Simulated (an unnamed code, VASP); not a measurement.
**Cross-check of SnS (honeycomb SnS bilayer, AA') between VASP and the unnamed code**

One calculation is typed for both programs; each brings its own data sets. How far apart do they land? The structure shown is the end of the unnamed-code relaxation below.

Program: the unnamed code. Level of theory: plane waves, with VASP 6.6.1 beside it; PBEsol with D3(BJ). Results are calculated unless marked as measured.

## (1) Set-up

The cell holds 4 atoms: 2 S and 2 Sn. Its edges and angles: a = 3.625 Å, b = 3.625 Å, c = 42.820 Å, α = 90.0°, β = 90.0°, γ = 120.0°. Vacuum lies along c.

## (2) the unnamed code: relaxation, PBEsol with D3(BJ)

The unnamed code runs on its PAW soft_1 files.

This run makes the geometry at which the two programs are then compared.

The input, input.yaml:

```yaml
crystal:
  lattice:
    - [3.75, 0.0, 0.0]
    - [-1.875, 3.2475952642, 0.0]
    - [0.0, 0.0, 42.8200000001]
  atoms:
    - { symbol: S, position: [0.6666666667, 0.3333333333, 0.4308734236] }
    - { symbol: Sn, position: [0.3333333333, 0.6666666667, 0.4649696404] }
    - { symbol: S, position: [0.3333333333, 0.6666666667, 0.5350303596] }
    - { symbol: Sn, position: [0.6666666667, 0.3333333333, 0.5691265764] }
  periodic: [true, true, false]
kpoints:
  mp_grid: { grid: [12, 12, 1] }
hamiltonian:
  xc: pbesol
  dispersion: d3bj
  pseudopotentials: { kind: paw, paw: { folder: soft_1 }, xc_functional: pbe }
scf:
  occupations: { method: fermi_dirac, width: 0.05 }
  convergence: { dr2_threshold: 1.0e-09 }
relax:
  f_tol: 0.004
  max_steps: 90
  cell: {}
output:
  write_potential: true
  write_density: true
  volumetric_format: npy
```

Started as:

```bash
> dft run input.yaml --threads 4 --pin off --max-ram 6144MiB --backend cpu --events-out ev --progress --plain --runs-dir out
```

Numbers of over 12 decimals in the logs are rounded to 6 here.

What it wrote:

```text
Warning: relax.cell: scf.convergence.dr2_threshold = 1e-9 eV is looser than the 1.57824297309e-10 eV advised for a relaxation that steers and ends on the stress (1e-10 eV for each atom of the cell: 4, times the square of relax.cell.stress_2d_tol = 0.05 N/m over 15.9 Å (the atoms' height at the walk's start and 5 Å past either face), 3.141e-2 GPa, over a crystal's default 0.05). What an SCF threshold leaves in a stress goes as its square root, and in the free energy as the threshold itself, and one threshold admits the most on a small cell: [figures from the program's tests cut] Set scf.convergence.dr2_threshold to 1.57824297309e-10 eV or tighter. [rest of the remark cut]
Engine: dft, aarch64-unknown-linux-gnu
Pseudopotentials: kind: paw
Pseudopotential: S, paw, valence charge 6, recommended cutoff 420 eV (normal), soft_1/S.paw
Pseudopotential: Sn, paw, valence charge 14, recommended cutoff 420 eV (normal), soft_1/Sn.paw
Functional definition: PBEsol
  exchange = pbesol_x
  correlation = pbesol_c
Crystal: 4 atoms, lattice volume = 521.483 Å³
Basis set: ecut = 420 eV, 10235 PW (Γ), exchange–correlation on 54×54×576 points (8 copies of the dense FFT grid, shifted against one another)
Bands: 24, of which v1, the nominal top of the filled ones, is band 20 counted from 1 (19 counted from 0)
Symmetry: 6 space group operations
Space group: P3m1 (ITA 156), of the structure as read, at distance tolerance 8.0e-5 Å
k-points: 19 of 144 (time reversal used)
Non-local potential: S, projectors of the file, l = 0: 2, l = 1: 2, l = 2: 1
Non-local potential: Sn, projectors of the file, l = 0: 2, l = 1: 2, l = 2: 2, l = 3: 1
PAW form: soft (Blöchl's): semilocal exchange-correlation on the pseudo side does not see the compensation charge
PAW frozen core: S, regenerated for the run's functional, and the local potential with it (the file was generated under x = pbe(κ = 0.804, μ = 0.219515), c = pbe(β = 0.066725))
PAW frozen core: Sn, regenerated for the run's functional, and the local potential with it (the file was generated under x = pbe(κ = 0.804, μ = 0.219515), c = pbe(β = 0.066725))
PAW one-centre angular grid: S, 110 points (default); XC on 64 Gauss nodes
PAW one-centre angular grid: Sn, 590 points (default); XC on 64 Gauss nodes
Initial density: superposition of atomic densities (neutral atoms: chi_scale 0, normalization atom)
Initial wavefunctions: pseudopotential atomic-orbital guess
Functional: x = pbesol(κ = 0.804, μ = 0.123457), c = pbesol(β = 0.046)
SCF iter   1: F=—  HF=-13671.983132 eV  |F-HF|=—  |Δ(HF+E_count)|=         —  Δρ=1.52e-2  dr2=4.82e0  ethr=3.10e-3  ⟨swp⟩=16.6  Hψ=3792  notcnv=0
preconditioner: auto → Resta (q_TF=auto, 1.778 Å⁻¹)  ε∞=1.4  [insulator: Δε(μ)=1.372 eV  Ē_g=15.827 eV  σ=0.050 eV  W_gap=1.00  n_scr=24 (ndim 8)  ℏωp=10.3 eV  f_vac=0.757  D(μ)=0.00/eV (n_scr^D=0)  ε∞_Penn≈1.4  vacuum switching on, ρ_ref=1.8e-2 e/Å³]
SCF iter   2: F=—  HF=-13678.185121 eV  |F-HF|=—  |Δ(HF+E_count)|=    6.20e0  Δρ=3.67e-2  dr2=2.77e2  ethr=3.10e-3  ⟨swp⟩=7.9  Hψ=1581  notcnv=0  defer=2  recentre
preconditioner: auto → LDOS  [metal: Δε(μ)=0.009 eV  Ē_g=5.993 eV  σ=0.050 eV  W_gap=0.05  n_scr=24 (ndim 8)  ℏωp=6.9 eV  f_vac=0.761  D(μ)=5.57/eV (n_scr^D=18)  β→1.0]
SCF iter   3: F=—  HF=-13671.718879 eV  |F-HF|=—  |Δ(HF+E_count)|=    6.47e0  Δρ=1.23e-2  dr2=3.36e0  ethr=3.10e-3  ⟨swp⟩=6.7  Hψ=1536  notcnv=0
SCF iter   4: F=—  HF=-13671.375695 eV  |F-HF|=—  |Δ(HF+E_count)|=   3.43e-1  Δρ=7.92e-3  dr2=1.00e0  ethr=3.10e-3  ⟨swp⟩=3.5  Hψ=739  notcnv=0
SCF iter   5: F=—  HF=-13671.211421 eV  |F-HF|=—  |Δ(HF+E_count)|=   1.64e-1  Δρ=1.34e-3  dr2=4.09e-2  ethr=2.51e-3  ⟨swp⟩=4.2  Hψ=895  notcnv=0
SCF iter   6: F=—  HF=-13671.211645 eV  |F-HF|=—  |Δ(HF+E_count)|=   2.24e-4  Δρ=5.75e-4  dr2=3.23e-2  ethr=1.02e-4  ⟨swp⟩=3.1  Hψ=999  notcnv=0
SCF iter   7: F=—  HF=-13671.210596 eV  |F-HF|=—  |Δ(HF+E_count)|=   1.05e-3  Δρ=3.47e-4  dr2=1.62e-2  ethr=8.07e-5  ⟨swp⟩=1.2  Hψ=470  notcnv=0
SCF iter   8: F=—  HF=-13671.210027 eV  |F-HF|=—  |Δ(HF+E_count)|=   5.69e-4  Δρ=2.27e-4  dr2=9.24e-3  ethr=4.06e-5  ⟨swp⟩=1.3  Hψ=501  notcnv=0
SCF iter   9: F=—  HF=-13671.209532 eV  |F-HF|=—  |Δ(HF+E_count)|=   4.94e-4  Δρ=1.44e-4  dr2=3.68e-3  ethr=2.31e-5  ⟨swp⟩=1.7  Hψ=541  notcnv=0
SCF iter  10: F=—  HF=-13671.209252 eV  |F-HF|=—  |Δ(HF+E_count)|=   2.80e-4  Δρ=3.08e-5  dr2=2.79e-5  ethr=9.21e-6  ⟨swp⟩=2.2  Hψ=560  notcnv=0
[...]
SCF iter   7: F=—  HF=-13671.424775 eV  |F-HF|=—  |Δ(HF+E_count)|=   8.01e-9  Δρ=1.03e-6  dr2=8.19e-9  ethr=1.86e-10  ⟨swp⟩=3.6  Hψ=798  notcnv=0
SCF iter   8: F=—  HF=-13671.424775 eV  |F-HF|=—  |Δ(HF+E_count)|=   2.36e-9  Δρ=3.93e-7  dr2=1.24e-9  ethr=2.05e-11  ⟨swp⟩=3.1  Hψ=980  notcnv=0
SCF iter   9: F=-13671.424775 eV  HF=-13671.424775 eV  |F-HF|=9.46e-11  |Δ(HF+E_count)|=  4.37e-11  Δρ=1.69e-7  dr2=1.91e-10  ethr=2.50e-12  ⟨swp⟩=12.2  Hψ=3680  notcnv=0
SCF 7 converged in 9 iterations: F = -13671.424775 eV  dr2 = 1.91e-10
relax step   7: F+E_penalty+E_count = -13671.42477549 eV  Δ(F+E_penalty+E_count) = -7.093e-5 eV  max|allowed force component| = 1.183e-3 eV/Å  Δτ_max = 0.0065 Å  P = -0.003 N/m  Ω = 487.410 Å³  energy of the carried Pulay correction = +6.831e-4 eV  fix = [c, alpha, beta]  reactions: c -0.000 N/m  (9 SCF iters, accepted)
Basis set: ecut = 420 eV, 9359 PW (Γ), exchange–correlation on 50×50×576 points (8 copies of the dense FFT grid, shifted against one another)
Initial wavefunctions: pseudopotential atomic-orbital guess (no wavefunctions were taken with the density)
iter 1 solved again at ethr=1.17e-6 eV; its pass at ethr=3.10e-3 eV (dr2=4.69e-4 eV) is discarded
SCF iter   1: F=—  HF=-13671.424119 eV  |F-HF|=—  |Δ(HF+E_count)|=         —  Δρ=3.11e-5  dr2=1.69e-6  ethr=1.17e-6  ⟨swp⟩=5.2  Hψ=5473  notcnv=0
eigensolver tolerance schedule: the retry pair's looser diagonalisation over-reported the residual by 276.37 of it (diagonalisation noise at 0.12 of the residual, at the tolerance the schedule requests for it); recorded, not acted on — ethr = c·dr2/N_el stays at c = 1.0e-1
preconditioner: auto → Resta (q_TF=auto, 1.799 Å⁻¹)  ε∞=1.8  [insulator: Δε(μ)=1.263 eV  Ē_g=8.186 eV  σ=0.050 eV  W_gap=1.00  n_scr=24 (ndim 8)  ℏωp=7.5 eV  f_vac=0.746  D(μ)=0.00/eV (n_scr^D=0)  ε∞_Penn≈1.8  vacuum switching on, ρ_ref=4.9e-3 e/Å³]
SCF iter   2: F=—  HF=-13671.424187 eV  |F-HF|=—  |Δ(HF+E_count)|=   6.74e-5  Δρ=1.29e-5  dr2=3.56e-7  ethr=4.22e-9  ⟨swp⟩=4.0  Hψ=1326  notcnv=0
SCF iter   3: F=—  HF=-13671.424187 eV  |F-HF|=—  |Δ(HF+E_count)|=   2.45e-7  Δρ=7.18e-6  dr2=7.74e-7  ethr=8.89e-10  ⟨swp⟩=3.7  Hψ=987  notcnv=0
SCF iter   4: F=—  HF=-13671.424187 eV  |F-HF|=—  |Δ(HF+E_count)|=   4.29e-8  Δρ=3.08e-6  dr2=4.76e-8  ethr=8.89e-10  ⟨swp⟩=2.5  Hψ=585  notcnv=0
SCF iter   5: F=—  HF=-13671.424187 eV  |F-HF|=—  |Δ(HF+E_count)|=   9.31e-9  Δρ=8.88e-7  dr2=1.11e-9  ethr=1.19e-10  ⟨swp⟩=3.2  Hψ=765  notcnv=0
SCF iter   6: F=-13671.424187 eV  HF=-13671.424187 eV  |F-HF|=3.42e-10  |Δ(HF+E_count)|=   1.24e-9  Δρ=1.73e-7  dr2=4.41e-10  ethr=2.50e-12  ⟨swp⟩=17.9  Hψ=4540  notcnv=0
SCF 8 converged in 6 iterations: F = -13671.424187 eV  dr2 = 4.41e-10
relax step   8: F+E_penalty+E_count = -13671.42418697 eV  Δ(F+E_penalty+E_count) = +5.885e-4 eV  max|allowed force component| = 1.458e-3 eV/Å  Δτ_max = 0.0000 Å  P = -0.007 N/m  Ω = 487.410 Å³  fix = [c, alpha, beta]  reactions: c -0.000 N/m  stress off target by 6.58e-3 N/m on what of the cell is left free  SCF on the basis re-selected at this cell (its energy is not comparable with the rows above)  (6 SCF iters)
basis re-selected at this cell: Δ(F+E_penalty+E_count) = +5.885e-4 eV, ΔP = -0.004 N/m vs the last step (what re-selecting the basis moved, of the pressure what is left beyond the Pulay correction that the steps carried, after the strain that the cell walked since its last selection, with what the two solves' SCF thresholds leave and, on support functions, any second-order correction that the steps lacked; it is no measure of the basis error at this ecutwfc). The dense FFT grid was sized anew with the basis: this SCF ran on 25×25×288 points, the steps before it on 27×27×288, so part of this shift can come from that change (see relax.cell in the input reference). [rest of the remark cut]
WARN: The output density's exchange-correlation potential varies sharply where the density is thin. Do not read a vacuum level from v_tot or v_xc, or from such a field of the output density. On a cell that repeats whose density bears no net charge and no dipole along the vacuum's axis use v_es (v_loc + v_h of the components); under efield.dipole_correction with no amplitude use v_es + v_field, which holds any externa [...]
SCF converged after 6 iterations
Free energy (F): -13671.424187 eV
Harris-Foulkes:  -13671.424187 eV  (|F-HF|=3.42e-10)
Internal energy: -13671.424186 eV  (E = F + TS)
E sigma→0 (E₀):  -13671.424187 eV
Entropy (-TS):   -0.000001 eV (-0.000 meV/atom)
Fermi energy:    -4.952696 eV
--- Per-component energies (eV) ---
  E_band       = -738.549739
  E_kinetic    = 544.747719
  E_local      = -99681.306791  (includes V_loc(G=0)·N_el)
  E_nonlocal   = 364.299759
  E_hartree    = 49511.172537
  E_xc         = -424.197701
  E_vxc        = -324.043847  (∫ρ·V_xc dr)
  E_paw        = -9775.194931  (= ΣΔE_a)
  E_vpaw       = -664.589121  (= ΣTr[D̂ρ^β])
  E_aug_tail   = 0.000581  (compensation charges beyond the density's cutoff)
  E_ewald      = 45789.131758
  E_disp       = -0.770696  (pairwise vdW)
  E_core_change = 0.693578  (= ΣΔE_core)
  E_smearing   = -0.000001  (= −TS)
  E_closure    = -0.000000  (closes the sum)
  Σ components = -13671.424187   (vs F -13671.424187, Δ=0.00e0)
--- Forces (eV/Å), atoms counted from 1 ---
  atom   1  S     -0.00000000    -0.00000000    -0.00002269
  atom   2  Sn     0.00000000     0.00000000     0.00145811
  atom   3  S      0.00000000     0.00000000    -0.00140636
  atom   4  Sn    -0.00000000    -0.00000000    -0.00002771
  max |Σ_I F_I| component: 1.35e-6 eV/Å
--- 2D stress c σ (N/m, compression-positive) ---
       -0.006584      -0.000000      -0.000000
       -0.000000      -0.006584      -0.000000
       -0.000000      -0.000000      -0.000000
  P = ½ c Tr σ = -0.0066 N/m
--- Band table (eV; the first three rows and the last of 19) ---
  k-point 0: bands = [... 16 lower, -6.8538, -6.0717, -6.0717, -5.9226, -3.4586, -2.3884, -1.1421, -0.6588]
  k-point 1: bands = [... 16 lower, -6.9513, -6.5676, -6.1697, -5.8303, -3.1065, -2.0633, -1.1191, -0.9711]
  k-point 2: bands = [... 16 lower, -7.1986, -7.0650, -6.4184, -5.7188, -2.8067, -1.9786, -1.6734, -0.7776]
  k-point 18: bands = [... 16 lower, -8.7936, -7.8961, -6.9259, -6.0824, -4.3583, -3.4524, -2.4380, -1.7843]
  the weakly bound empty levels are not read free of the cell's end (no_gap_told)
--- Relaxed structure (7 steps of the walk, 7 accepted, 1 SCFs on fresh bases) ---
  F+E_penalty+E_count = -13671.42418697 eV   max|allowed force component| = 1.458e-3 eV/Å   (the final SCF, on the basis selected at the relaxed cell)
  cell:  # Å, volume = 487.4097 Å³
    - [3.625421, 0, 0]
    - [-1.812710, 3.139707, 0]
    - [0, 0, 42.8200000001]
  atoms:
    - { symbol: S, position: [0.666667, 0.333333, 0.422713] }
    - { symbol: Sn, position: [0.333333, 0.666667, 0.457437] }
    - { symbol: S, position: [0.333333, 0.666667, 0.542500] }
    - { symbol: Sn, position: [0.666667, 0.333333, 0.577350] }
```

Wall time 46 s (4 threads of Arm Neoverse V2, shared host); peak memory 0.8 GiB.

Reading the cycles: dr2 is the Hartree energy of the density residual (eV), the measure of convergence; HF is the Harris–Foulkes estimate of the energy, which meets the free energy F at convergence.

[end of part 1 of 2]

[Lines on the potential files, build, host, timing and source positions are cut from VASP's logs without a mark.]

[Logs are printed without paths, hosts, clocks, repeated set-up lines and the standing remarks that a program may print on its own settings, such as how far it seeks lower states.]

[Hosts, paths, dates, database ids (printed as entryN), source tags and the programs' standing remarks are cut or masked in the printed files.]

[VASP runs that did not converge can be left out without a line of their own.]
